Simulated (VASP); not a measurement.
The cell holds one CuZn (CsCl type) (110) slab, with vacuum along c, ions free to move until forces fall under 0.03 eV/Å, no reconstruction beyond this cell, dipole correction on.

Data:

```
CELL_PARAMETERS angstrom
      2.96479     0.00000     0.00000
      0.00000     4.19285     0.00000
      0.00000     0.00000    29.75017
ATOMIC_POSITIONS crystal
  Zn 0.50000 0.00000 0.28581
  Zn 0.50000 0.50000 0.36009
  Zn 0.50000 0.00000 0.42952
  Zn 0.50000 0.50000 0.50000
  Zn 0.50000 0.00000 0.57048
  Zn 0.50000 0.50000 0.63991
  Zn 0.50000 0.00000 0.71419
  Cu 0.00000 0.50000 0.29112
  Cu 0.00000 0.00000 0.35916
  Cu 0.00000 0.50000 0.43002
  Cu 0.00000 0.00000 0.50000
  Cu 0.00000 0.50000 0.56998
  Cu 0.00000 0.00000 0.64084
  Cu 0.00000 0.50000 0.70888
```

These are PBE GGA, VASP's PBE PAW potentials (set 64) (plane waves; VASP 6.6.1) values and carry that method's errors. Numerical set-up: 400 eV cut-off, 9×7×1 Γ-centred mesh, first-order Methfessel-Paxton smearing of 0.10 eV, potentials Zn Cu.

Slab and bulk use different k-meshes, so the surface energy is good to a few per cent at best.

**Question.** Predict its surface energy, work function, band gap (on the k-mesh).

**Answer.** 
```yaml
surface_energy: 1.13 J/m²
work_function: 4.58 eV
band gap (on the k-mesh): none (metal, semimetal or under 0.01 eV)
```

The cell is a thin slab with vacuum, built from CuZn (CsCl type): (110) face.
